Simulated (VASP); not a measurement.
An input for the unnamed code (written as the equivalent of a VASP run, and not itself run):

Unnamed-code input:
```yaml
crystal:
  lattice:
    - [0.0000000, 2.8350656, 2.8350656]
    - [2.8069956, 0.0280700, 2.8069956]
    - [2.8069956, 2.8069956, 0.0280700]
  atoms:
    - { symbol: Ba, position: [0.0000000, 0.0000000, 0.0000000] }
    - { symbol: O, position: [0.5000000, 0.5000000, 0.5000000] }
kpoints:
  mp_grid: { grid: [8, 8, 8] }
hamiltonian:
  xc: pbe
  pseudopotentials: { kind: paw }
scf:
  occupations: { method: gaussian, width: 0.05 }
  max_iter: 100
output: { forces: true, stress: true, eigenvalues: true }
```

Write the VASP files for the same calculation (PBE).

One answer among several that fit: 
**POSCAR**
```
BaO
4.0093880
  0.0000000000   0.7071068193   0.7071068193
  0.7001057617   0.0070010576   0.7001057617
  0.7001057617   0.7001057617   0.0070010576
Ba O
1 1
direct
  0.0000000000   0.0000000000   0.0000000000
  0.5000000000   0.5000000000   0.5000000000
```

File KPOINTS:
```
Automatic mesh
0
Gamma
8 8 8
0 0 0
```

### INCAR
```
SYSTEM = BaO
PREC = Accurate
ENCUT = 600
EDIFF = 1E-7
NELM = 100
ALGO = Normal
LREAL = .FALSE.
LASPH = .TRUE.
ISMEAR = 0
SIGMA = 0.05
GGA = PE
LMAXMIX = 4
LWAVE = .FALSE.
LCHARG = .FALSE.
ISIF = 2
```

POTCAR, in this order: Ba_sv O (PBE.64 set). Program: vasp_std.

The two are equivalent in intent, not identical: each code has its own PAW files, so the cut-off isn't converted (ENCUT is set for VASP's; basis.ecutwfc is left out, and the unnamed code then takes the one that its files recommend); the unnamed code stops its SCF on the density residual and VASP on the energy change (EDIFF).

The compound is BaO in the rock salt structure. This cell was strained or had an atom moved on purpose.
